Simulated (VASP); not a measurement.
A convergence study with VASP on Rh (fcc): one setting is varied, all else stays as given below, so the limit is that of these other settings. Each run relaxes cell and ions from the cell shown. The basis is that of the starting cell, so low cut-offs carry a Pulay error.

```xyz
1
Lattice="0.0000 1.9000 1.9000 1.9000 0.0000 1.9000 1.9000 1.9000 0.0000" Properties=species:S:1:pos:R:3 pbc="T T T"
Rh     0.0000     0.0000     0.0000
```

Calculation: PBEsol GGA, VASP's PBE PAW potentials (set 64) (plane waves; VASP). The tightest run used: 700 eV cut-off, 14×14×14 Γ-centred mesh, first-order Methfessel-Paxton smearing of 0.10 eV, potentials Rh_pv.

```json
[
 {"setting": "ENCUT = 250", "relaxed volume (Å³/atom)": "13.231", "E (eV/atom)": "-8.1475", "plane waves": "137"},
 {"setting": "ENCUT = 300", "relaxed volume (Å³/atom)": "13.469", "E (eV/atom)": "-8.1505", "plane waves": "170"},
 {"setting": "ENCUT = 350", "relaxed volume (Å³/atom)": "13.404", "E (eV/atom)": "-8.1417", "plane waves": "212"},
 {"setting": "ENCUT = 400", "relaxed volume (Å³/atom)": "13.451", "E (eV/atom)": "-8.1383", "plane waves": "265"}
]
```

### Question
These are the cheaper rows. Estimate the results at ENCUT = 700, and how far the last row shown lies from them.

### Answer

```
quantity                  tightest run  last row shown is off by
------------------------  ------------  ------------------------
relaxed volume (Å³/atom)        13.501                    -0.051
E (eV/atom)                    -8.1374                   -0.0008
```

The compound is Rh in the fcc structure.
